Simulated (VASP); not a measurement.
Data:

```yaml
crystal:
  lattice:
    - [3.70429, 0.00000, 0.00000]
    - [-1.85215, 3.20801, 0.00000]
    - [0.00000, 0.00000, 5.81632]
  atoms:
    - { symbol: V, position: [0.00000, 0.00000, 0.00000] }
    - { symbol: Br, position: [0.33333, 0.66667, 0.24220] }
    - { symbol: Br, position: [0.66667, 0.33333, 0.75780] }
```

Level of theory: LDA (Ceperley-Alder, Perdew-Zunger), VASP's LDA PAW potentials (set 64) (plane waves; VASP). Run with 400 eV cut-off, 16×16×9 Γ-centred mesh, Gaussian smearing of 0.010 eV, potentials V_sv Br.

The run has a spin-polarised start. Other spin orders were not tried in this run.

Task: What does the run give for the cell moment, energy per atom (σ→0)?

Result: 
| Property | Value |
|---|---|
| cell moment | 3.00 μB |
| energy per atom (σ→0) | -5.400 eV/atom |

Task: Give the moment on each site (PAW-sphere projection).

Result: 
```csv
site,moment (μB)
V1,2.59
Br2,0.00
Br3,0.00
```

For the energy, only differences to runs with the same potentials and settings are physical.

The structure comes from a computed database's VBr2 entry (P-3m1); how it stands against other phases isn't given here. It was relaxed first, which changed the volume by -15 %.
